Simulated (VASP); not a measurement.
**Ni5C2: single point with optB86b-vdW**

Ni5C2, a slab with vacuum:

```xyz
7
Lattice="2.4920 0.0000 0.0000 -1.2460 2.1581 0.0000 0.0000 0.0000 23.2560" Properties=species:S:1:pos:R:3 pbc="T T T"
Ni    0.0000    0.0000    6.5000
Ni    0.0000    1.4388    8.5340
Ni    1.2460    0.7194   10.5680
Ni    0.0000    0.0000   12.6020
Ni    0.0000    1.4388   14.6360
C     0.0000    1.4388   16.7560
C     1.2460    0.7194   16.7560
```

The cell was built by a generator and needn't be a form met in nature.

| Quantity | Value |
| --- | --- |
| Program | VASP 6.6.1 |
| Task | single point |
| Functional | optB86b-vdW |
| Potentials or basis | VASP PAW PBE potentials, release 64 (Ni, C) |
| Cutoff | 520 eV |
| k mesh | 12 × 12 × 1 |
| Occupations | fermi-dirac, width 0.05 eV |
| Spin | collinear spin, ferromagnetic start |
| Starting moments | [1.0, 1.0, 1.0, 1.0, 1.0, 0.0, 0.0] μB |

The largest force is 0.324 eV/Å. The band gap on the k mesh is none (metal or under the smearing width) and the net moment is 3.02 μB per cell. The site moments are Ni +0.65, +0.67, +0.63, +0.60, +0.51; C -0.02, +0.03 μB. The valence electrons inside the program's atomic spheres are Ni 9.18, 9.30, 9.31, 9.34; C 2.64, 2.60.

Forces on the atoms (eV/Å):
```
Ni   0.000  0.000  0.324
Ni   0.000  0.000 -0.103
Ni   0.000  0.000  0.020
Ni   0.000  0.000 -0.016
Ni   0.000  0.000 -0.191
C    0.000  0.000 -0.001
C    0.000  0.000 -0.033
```

Levels at points of the mesh, in eV from the Fermi level:
Spin up:
```
           k point  band 27  band 28  band 29  band 30  band 31  band 32  band 33  band 34
(0.00, 0.00, 0.00)    -1.21    -1.03    -1.03    -0.75    -0.75    -0.60    -0.60    -0.09
(0.50, 0.00, 0.00)    -0.48    -0.41    -0.35    -0.05     1.01     1.90     2.42     2.62
```
Spin down:
| k point | band 24 | band 25 | band 26 | band 27 | band 28 | band 29 |
| --- | --- | --- | --- | --- | --- | --- |
| (0.00, 0.00, 0.00) | -0.71 | -0.71 | -0.65 | -0.65 | -0.44 | -0.44 |
| (0.50, 0.00, 0.00) | 0.07 | 0.15 | 0.19 | 0.24 | 0.31 | 0.35 |

Wall time 18 min on 1 thread of Intel(R) Xeon(R) Platinum 8488C (Sapphire Rapids), with other jobs on the host, peak memory 0.77 GiB.

Caveat: the PAW data sets were made with another functional, which shifts forces and pressure a little.
